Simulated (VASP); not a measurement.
# TiGe2 (Cmmm) in VASP: further runs

The runs below take TiGe2 through single point, relaxation of cell and atoms, with PBE.

All numbers are computed with VASP 6.6.1; they aren't measurements. Logs are shortened: lines on timing, memory, paths and dates and some standing lists are left out, and cuts for length are marked.

### 1 The cell of the first run

Symmetry: Cmmm, No. 65, orthorhombic system. Conventional cell: a = 4.172 Å, b = 5.129 Å, c = 4.885 Å, α = 90.00°, β = 90.00°, γ = 90.00°. Ti (site symmetry mmm) has 8 Ge at 2.34 to 2.78 Å within 3.1 Å. Ge (site symmetry mm2) has 2 Ge at 2.14 to 2.75 Å and 4 Ti at 2.34 to 2.78 Å within 2.8 Å.

The cell was generated, and may not be a known phase.

### 2 Single point, PBE

The input, INCAR:

```
PREC = Accurate ; ENCUT = 500
EDIFF = 1E-6 ; ISMEAR = 0
SIGMA = 0.1 ; LREAL = False
LASPH = True ; NELM = 120
ALGO = Normal ; ISIF = 2
LWAVE = False ; LCHARG = True
GGA = PE ; LELF = True
LVHAR = True ; NBANDS = 27
GGA_COMPAT = False
```

The input, KPOINTS:

```
regular mesh
0
Gamma
  6 6 4
```

The input, POSCAR:

```
TiGe2
1.0
    2.0860478900     -2.5646330000      0.0000000000
    2.0860478900      2.5646330000      0.0000000000
    0.0000000000      0.0000000000      4.8849937500
Ti Ge
1 2
Direct
    0.5000000000      0.5000000000      0.5000000000
    0.0000000000      0.0000000000      0.2814042400
    0.0000000000      0.0000000000      0.7185957600
```

Potentials or basis: VASP PAW PBE potentials, release 64 (Ti_sv, Ge_d).

The run is started by

```
cat potpaw_PBE.64/Ti_sv/POTCAR potpaw_PBE.64/Ge_d/POTCAR > POTCAR
mpirun -np 1 vasp_std > vasp.out
```

OUTCAR:

```text
PREC = Accurate
   ENCUT = 500
   EDIFF = 1E-6
   ISMEAR = 0
   LREAL = False
   LASPH = True
   NELM = 120
   ISIF = 2
   GGA = PE

 ion  position               nearest neighbor table
   1  0.500  0.500  0.500-   2 2.34   3 2.34   2 2.34   3 2.34   2 2.78   3 2.78   2 2.78   3 2.78

   2  0.000  0.000  0.281-   3 2.14   1 2.34   1 2.34   3 2.75   1 2.78   1 2.78
   3  0.000  0.000  0.719-   2 2.14   1 2.34   1 2.34   2 2.75   1 2.78   1 2.78

  LATTYP: Found a base centered orthorhombic cell.
 ALAT       =     4.1720957800
 B/A-ratio  =     1.2294219190
 C/A-ratio  =     1.1708728676

  Lattice vectors:

 A1 = (   2.0860478900,  -2.5646330000,   0.0000000000)
 A2 = (   2.0860478900,   2.5646330000,   0.0000000000)
 A3 = (   0.0000000000,   0.0000000000,   4.8849937500)

Analysis of symmetry for initial positions (statically):
=====================================================================
 Subroutine PRICEL returns:
 Original cell was already a primitive cell.

 Routine SETGRP: Setting up the symmetry group for a
 base centered orthorhombic supercell.

 Subroutine GETGRP returns: Found  8 space group operations
 (whereof  8 operations were pure point group operations)
 out of a pool of  8 trial point group operations.

The static configuration has the point symmetry D_2h.

Analysis of symmetry for dynamics (positions and initial velocities):
=====================================================================
 Subroutine PRICEL returns:
 Original cell was already a primitive cell.

 Routine SETGRP: Setting up the symmetry group for a
 base centered orthorhombic supercell.

 Subroutine GETGRP returns: Found  8 space group operations
 (whereof  8 operations were pure point group operations)
 out of a pool of  8 trial point group operations.

The dynamic configuration has the point symmetry D_2h.

 Subroutine INISYM returns: Found  8 space group operations
 (whereof  8 operations are pure point group operations),
 and found     1 'primitive' translations

----------------------------------------------------------------------------------------

                                     Primitive cell

  volume of cell :      52.2689

  direct lattice vectors                    reciprocal lattice vectors
     2.086047890 -2.564633000  0.000000000     0.239687690 -0.194959669  0.000000000
     2.086047890  2.564633000  0.000000000     0.239687690  0.194959669  0.000000000
     0.000000000  0.000000000  4.884993750     0.000000000  0.000000000  0.204708553

  length of vectors
     3.305894467  3.305894467  4.884993750     0.308965146  0.308965146  0.204708553

  position of ions in fractional coordinates (direct lattice)
     0.500000000  0.500000000  0.500000000
     0.000000000  0.000000000  0.281404240
     0.000000000  0.000000000  0.718595760

  ion indices of the primitive-cell ions
   primitive index   ion index
                 1           1
                 2           2
                 3           3

----------------------------------------------------------------------------------------

 KPOINTS: regular mesh

Automatic generation of k-mesh.
 Grid dimensions read from file:
 generate k-points for:    6    6    4

 Generating k-lattice:

  Cartesian coordinates                     Fractional coordinates (reciprocal lattice)
     0.039947948 -0.032493278  0.000000000     0.166666667 -0.000000000  0.000000000
     0.039947948  0.032493278  0.000000000    -0.000000000  0.166666667  0.000000000
     0.000000000  0.000000000  0.051177138     0.000000000  0.000000000  0.250000000

  Length of vectors
     0.051494191  0.051494191  0.051177138

  Shift w.r.t. Gamma in fractional coordinates (k-lattice)
     0.000000000  0.000000000  0.000000000

 Subroutine IBZKPT returns following result:
 ===========================================

 Found     39 irreducible k-points:

 Following reciprocal coordinates:
            Coordinates               Weight
  0.000000  0.000000  0.000000      1.000000
  0.166667  0.000000  0.000000      4.000000
  0.333333  0.000000  0.000000      4.000000
  0.500000  0.000000  0.000000      2.000000
  0.166667  0.166667  0.000000      2.000000
  0.333333  0.166667  0.000000      4.000000
[... 16 lines left out ...]
  0.333333  0.333333  0.250000      4.000000
  0.500000  0.333333  0.250000      8.000000
 [... further k-points ...]
   k-points           NKPTS =     39   k-points in BZ     NKDIM =     39   number of bands    NBANDS=     27
   number of dos      NEDOS =    301   number of ions     NIONS =      3
   total plane-waves  NPLWV =  20736
   dimension x,y,z NGX =    24 NGY =   24 NGZ =   36
   dimension x,y,z NGXF=    48 NGYF=   48 NGZF=   72
   ions per type =               1   2
   NGX,Y,Z   is equivalent  to a cutoff of  12.07, 12.07, 12.25 a.u.
   NGXF,Y,Z  is equivalent  to a cutoff of  24.14, 24.14, 24.50 a.u.
 SYSTEM =  unknown system
   PREC   = accura    normal or accurate (medium, high low for compatibility)
   ISTART =      0    job   : 0-new  1-cont  2-samecut
   ICHARG =      2    charge: 1-file 2-atom 10-const
   ISPIN  =      1    spin polarized calculation?
   LNONCOLLINEAR =      F non collinear calculations
   LSORBIT =      F    spin-orbit coupling
   LASPH  =      T    aspherical Exc in radial PAW
   ENCUT  =  500.0 eV  36.75 Ry    6.06 a.u.   6.03  6.03  8.91*2*pi/ulx,y,z
   NELM   =    120;   NELMIN=  2; NELMDL= -5     # of ELM steps
   EDIFF  = 0.1E-05   stopping-criterion for ELM
   LREAL  =      F    real-space projection
   EDIFFG = 0.1E-04   stopping-criterion for IOM
   NSW    =      0    number of steps for IOM
   IBRION =     -1    ionic relax: 0-MD 1-quasi-New 2-CG
   NFREE  =      0    steps in history (QN), initial steepest desc. (CG)
   ISIF   =      2    stress and relaxation
   ISYM   =      2    0-nonsym 1-usesym 2-fastsym
   POTIM  = 0.5000    time-step for ionic-motion
   TEBEG  =    0.0;   TEEND  =   0.0 temperature during run
   PSTRESS=    0.0 pullay stress
   NELECT =      40.0000    total number of electrons
   NUPDOWN=      -1.0000    fix difference up-down
   EMIN   =  10.00;   EMAX   =-10.00  energy-range for DOS
   EFERMI =   0.00;   METHOD = LEGACY
   ISMEAR =     0;   SIGMA  =   0.10  broadening in eV -4-tet -1-fermi 0-gaus
   EFERMI_NEDOS =   21; number of points for ismear=-14 and -15
   IALGO  =     38    algorithm
   IMIX   =      4    mixing-type and parameters
     AMIX     =   0.40;   BMIX     =  1.00
     AMIX_MAG =   1.60;   BMIX_MAG =  1.00
  volume/ion in A,a.u.               =      17.42       117.58
  Fermi-wavevector in a.u.,A,eV,Ry     =   1.497432  2.829735 30.508362  2.242301
  Thomas-Fermi vector in A             =   2.609320
   LORBIT       =      0    0 simple, 1 ext, 2 COOP (PROOUT), +10 PAW based schemes
   GGA     = PE    functional components
   LHFCALC =     F    Hartree Fock is set to
   AEXX    =    0.0000 exact exchange contribution
   IVDW    =     0    specifies the selected vdW correction
   LEPSILON=     F    determine dielectric tensor
   LRPA    =     F    only Hartree local field effects (RPA)
 non-spin polarized calculation
 Gauss-broadening in eV      SIGMA  =   0.10
  energy-cutoff  :      500.00
  volume of cell :       52.27
 maximum number of plane-waves:      1352
   NGX = 13   NGY = 13   NGZ = 17

 number of electron      39.9999968 magnetization

 Free energy of the ion-electron system (eV)
  ---------------------------------------------------
  ext. energy  EPLUGINS =         0.00000000
  ---------------------------------------------------
  free energy    TOTEN  =       -15.00766610 eV

  energy without entropy =      -14.99938526  energy(sigma->0) =      -15.00352568

 E-fermi :   7.4212     XC(G=0): -11.2502

 val. band max:        7.4030525507   @ k =  -0.3333   0.1667   0.5000
 cond. band min:       7.4709926908   @ k =   0.1667   0.1667   0.2500
 fundamental gap:      0.0679401401
 Fermi energy:         7.4212010599

 k-point     1 :       0.0000    0.0000    0.0000
  band No.  band energies     occupation
      1     -49.2191      2.00000
      2     -25.6378      2.00000
      3     -25.5975      2.00000
      4     -25.4621      2.00000
      5     -17.4728      2.00000
      6     -17.1629      2.00000
[... 19 lines left out ...]
     26      14.8162      0.00000
     27      16.8448      0.00000

 k-point     2 :       0.1667    0.0000    0.0000
  band No.  band energies     occupation
      1     -49.2163      2.00000
      2     -25.6315      2.00000
      3     -25.6176      2.00000
      4     -25.4787      2.00000
      5     -17.4708      2.00000
      6     -17.1665      2.00000
[... 19 lines left out ...]
     26      15.3067      0.00000
     27      15.7761      0.00000

 k-point     3 :       0.3333    0.0000    0.0000
  band No.  band energies     occupation
      1     -49.2107      2.00000
      2     -25.6712      2.00000
      3     -25.6189      2.00000
      4     -25.4978      2.00000
      5     -17.4668      2.00000
      6     -17.1757      2.00000
[... 19 lines left out ...]
     26      13.9762      0.00000
     27      14.3716      0.00000

 k-point     4 :       0.5000    0.0000    0.0000
  band No.  band energies     occupation
      1     -49.2079      2.00000
      2     -25.7023      2.00000
      3     -25.6125      2.00000
      4     -25.5028      2.00000
      5     -17.4648      2.00000
      6     -17.1839      2.00000
[... 19 lines left out ...]
     26      13.2690      0.00000
     27      13.6890      0.00000
[... 516 lines left out ...]
      4     -25.5014      2.00000
      5     -17.4282      2.00000
      6     -17.1557      2.00000
[... 19 lines left out ...]
     26      14.2162      0.00000
     27      15.6176      0.00000

 k-point    23 :       0.3333    0.3333    0.2500
  band No.  band energies     occupation
      1     -49.2031      2.00000
      2     -25.6839      2.00000
      3     -25.6094      2.00000
      4     -25.5746      2.00000
      5     -17.4202      2.00000
      6     -17.1596      2.00000
[... 19 lines left out ...]
     26      11.7538      0.00000
     27      15.7960      0.00000

 k-point    24 :       0.5000    0.3333    0.2500
  band No.  band energies     occupation
      1     -49.2010      2.00000
      2     -25.6881      2.00000
      3     -25.6113      2.00000
      4     -25.5897      2.00000
      5     -17.4194      2.00000
      6     -17.1610      2.00000
[... 19 lines left out ...]
     26      12.5421      0.00000
     27      13.4943      0.00000

 [... further k-points ...]

------------------------ aborting loop because EDIFF is reached ----------------------------------------

  FORCE on cell =-STRESS in cart. coord.  units (eV):
  Direction    XX          YY          ZZ          XY          YZ          ZX
  --------------------------------------------------------------------------------------
  -------------------------------------------------------------------------------------
  Total       16.6510443     -1.6518808     15.7225175     -0.0000000      0.0000000      0.0000000
  in kB      510.3975137    -50.6344122    481.9357689     -0.0000000      0.0000000      0.0000000
  external PRESSURE =     313.8996235 kB  Pullay stress =       0.0000000 kB

 VOLUME and BASIS-vectors are now :
 -----------------------------------------------------------------------------
  energy-cutoff  :      500.00
  volume of cell :       52.27
      direct lattice vectors                 reciprocal lattice vectors
     2.086047890 -2.564633000  0.000000000     0.239687690 -0.194959669  0.000000000
     2.086047890  2.564633000  0.000000000     0.239687690  0.194959669  0.000000000
     0.000000000  0.000000000  4.884993750     0.000000000  0.000000000  0.204708553

 POSITION                                       TOTAL-FORCE (eV/Angst)
 -----------------------------------------------------------------------------------
      2.08605      0.00000      2.44250         0.000000      0.000000      0.000000
      0.00000      0.00000      1.37466        -0.000000     -0.000000     -7.077168
      0.00000      0.00000      3.51034         0.000000     -0.000000      7.077168
 -----------------------------------------------------------------------------------
    total drift:                                0.000000      0.000000     -0.000000

  FREE ENERGIE OF THE ION-ELECTRON SYSTEM (eV)
  ---------------------------------------------------
  free  energy   TOTEN  =       -15.0076661031 eV

  energy  without entropy=      -14.9993852578  energy(sigma->0) =      -15.00352568
```

Run time: 31 s. Hardware: 1 thread of Intel Xeon 8259CL, shared host; peak memory 0.18 GiB.

What came out:

```
Free energy            : -15.0077 eV
Pressure               : 31.4 GPa
Largest force          : 7.077 eV/Å
Band gap on the k mesh : zero (bands 20 and 21 overlap by 3.06 eV)
```

Forces in eV/Å, atoms in the order of the input:
```
Ti   0.000  0.000  0.000
Ge   0.000  0.000 -7.077
Ge   0.000  0.000  7.077
```

Stress tensor (GPa, compression positive):
```
51.04  0.00  0.00
 0.00 -5.06  0.00
 0.00  0.00 48.19
```

Levels at points of the mesh, in eV from the Fermi level:
```csv
k point,band 18,band 19,band 20,band 21,band 22,band 23
"(0.00, 0.00, 0.00)",-1.27,-0.72,0.70,1.13,1.25,1.27
"(0.50, 0.00, 0.00)",-3.34,-2.09,-0.42,-0.29,1.13,2.54
"(0.50, 0.50, 0.00)",-2.82,-2.60,-2.40,-2.35,0.91,2.37
"(0.00, 0.00, 0.50)",-1.22,-1.02,0.71,1.09,1.87,1.92
"(0.50, 0.00, 0.50)",-2.75,-1.85,0.68,0.74,1.04,2.52
"(0.50, 0.50, 0.50)",-3.45,-2.99,-1.81,0.75,2.37,2.98
```

Caveat: the stress differs along the axes, from -5 to 51 GPa; forces of over 1 eV/Å act on the atoms, so gaps and moduli don't describe the material at rest.

### 3 Relaxation of cell and atoms, PBE

The input, INCAR:

```
SYSTEM = TiGe2
PREC = Accurate ; ENCUT = 500
EDIFF = 1E-7 ; ISMEAR = 0
SIGMA = 0.1 ; LREAL = .FALSE.
LASPH = .TRUE. ; NELM = 120
ALGO = Normal ; ISIF = 3
LWAVE = .FALSE. ; LCHARG = .FALSE.
GGA = PE ; IBRION = 2
NSW = 90 ; EDIFFG = -0.04
GGA_COMPAT = .FALSE. ; NELMIN = 4
```

The input, KPOINTS:

```
Automatic mesh
0
G
  6 6 4
  0 0 0
```

POSCAR is that of step 2.

Potentials or basis: VASP PAW PBE potentials, release 64 (Ti_sv, Ge_d).

The run is started by

```
cat potpaw_PBE.64/Ti_sv/POTCAR potpaw_PBE.64/Ge_d/POTCAR > POTCAR
mpirun -np 1 vasp_std > vasp.out
```

It took 10 min on 1 thread of Intel Xeon 8259CL, shared host; peak memory 0.2 GiB.

The run converged. Its results:

| Property | Result |
| --- | --- |
| Free energy | -17.7219 eV |
| Relaxed volume | 17.27 Å³/atom |
| Relaxed cell | a = 2.904 Å, b = 2.904 Å, c = 6.142 Å, α = 90.00°, β = 90.00°, γ = 90.55° |
| Space group after relaxing (to 0.1 Å) | P4/mmm (No. 123) |
| Energy gained by relaxing | 904.7 meV/atom |
| Ionic steps | 29 |
| Pressure after relaxing | 0.0 GPa |
| Largest force after relaxing | 0.005 eV/Å |
| Band gap on the k mesh | zero (bands 20 and 21 overlap by 4.08 eV) |

Forces in eV/Å, atoms in the order of the input:
```
Ti   0.000  0.000  0.000
Ge   0.000  0.000 -0.005
Ge   0.000  0.000  0.005
```

Stress tensor (GPa, compression positive):
```
-0.07  0.00  0.00
 0.00 -0.11  0.00
 0.00  0.00  0.18
```

Step by step:
| step | energy change (eV) | largest force (eV/Å) | pressure (GPa) | volume (Å³) |
| --- | --- | --- | --- | --- |
| 1 | 0.0000 | 7.0771 | 31.35 | 52.27 |
| 2 | -0.5833 | 1.1831 | -14.84 | 80.77 |
| 3 | -2.0671 | 0.1354 | -6.46 | 63.82 |
| 4 | -2.0910 | 0.0150 | -5.30 | 62.93 |
| 5 | -2.1014 | 0.2809 | -3.49 | 61.73 |
| 6 | -2.1016 | 0.2324 | -3.80 | 61.93 |
| 7 | -2.2292 | 0.3898 | -1.22 | 58.61 |
| 8 | -2.2608 | 0.5473 | 1.42 | 56.39 |
| 9 | -2.2611 | 0.5677 | 1.80 | 56.14 |
| 10 | -2.2985 | 0.3092 | -0.04 | 56.59 |
| 11 | -2.3313 | 0.2209 | -1.75 | 57.06 |
| 12 | -2.3437 | 0.5278 | -4.05 | 57.91 |
| 13 | -2.3505 | 0.1441 | -3.16 | 57.53 |
| 14 | -2.3661 | 0.2047 | -3.20 | 57.39 |
| 15 | -2.4033 | 0.4122 | -3.41 | 56.92 |
| 16 | -2.4516 | 0.9147 | -3.56 | 55.84 |
| 17 | -2.5211 | 0.8348 | -3.04 | 54.76 |
| 18 | -2.5632 | 0.7520 | -1.81 | 53.29 |
| 19 | -2.5651 | 0.7352 | -1.34 | 52.88 |
| 20 | -2.6003 | 0.5198 | -1.20 | 52.72 |
| 21 | -2.6705 | 0.1567 | -0.23 | 52.21 |
| 22 | -2.6766 | 0.4656 | 0.57 | 51.95 |
| 23 | -2.6938 | 0.3835 | 0.07 | 52.10 |
| 24 | -2.7068 | 0.2516 | -0.73 | 52.34 |
| 25 | -2.7087 | 0.2081 | -0.99 | 52.42 |
| 26 | -2.7094 | 0.1684 | -1.20 | 52.49 |
| 27 | -2.7136 | 0.0599 | 0.47 | 51.60 |
| 28 | -2.7137 | 0.0771 | 0.21 | 51.73 |
| 29 | -2.7142 | 0.0053 | 0.00 | 51.80 |

Final structure:
```
CELL_PARAMETERS angstrom
2.04356 -2.06315 0.00000
2.04356 2.06315 0.00000
0.00000 0.00000 6.14245
ATOMIC_POSITIONS crystal
Ti 0.50000 0.50000 0.50000
Ge 0.00000 0.00000 0.20361
Ge 0.00000 0.00000 0.79639
```

Levels at points of the mesh, in eV from the Fermi level:
```
           k point  band 18  band 19  band 20  band 21  band 22  band 23
(0.00, 0.00, 0.00)    -1.09    -0.17     1.15     1.22     2.74     4.30
(0.50, 0.00, 0.00)    -3.26    -3.18    -0.89     0.99     1.49     1.93
(0.50, 0.50, 0.00)    -3.11    -3.06    -3.00    -2.93     0.21     3.65
(0.00, 0.00, 0.50)    -2.78    -1.09     1.01     1.08     2.54     2.74
(0.50, 0.00, 0.50)    -4.80    -2.71    -0.47     1.03     1.73     1.93
(0.50, 0.50, 0.50)    -3.81    -1.76    -1.63     0.58     1.10     1.36
```

Caveat: a cell axis changed by over 15 % at a fixed basis, so the end point is rough.

The gap in the log of VASP goes by the Fermi energy; the results here count the filled bands.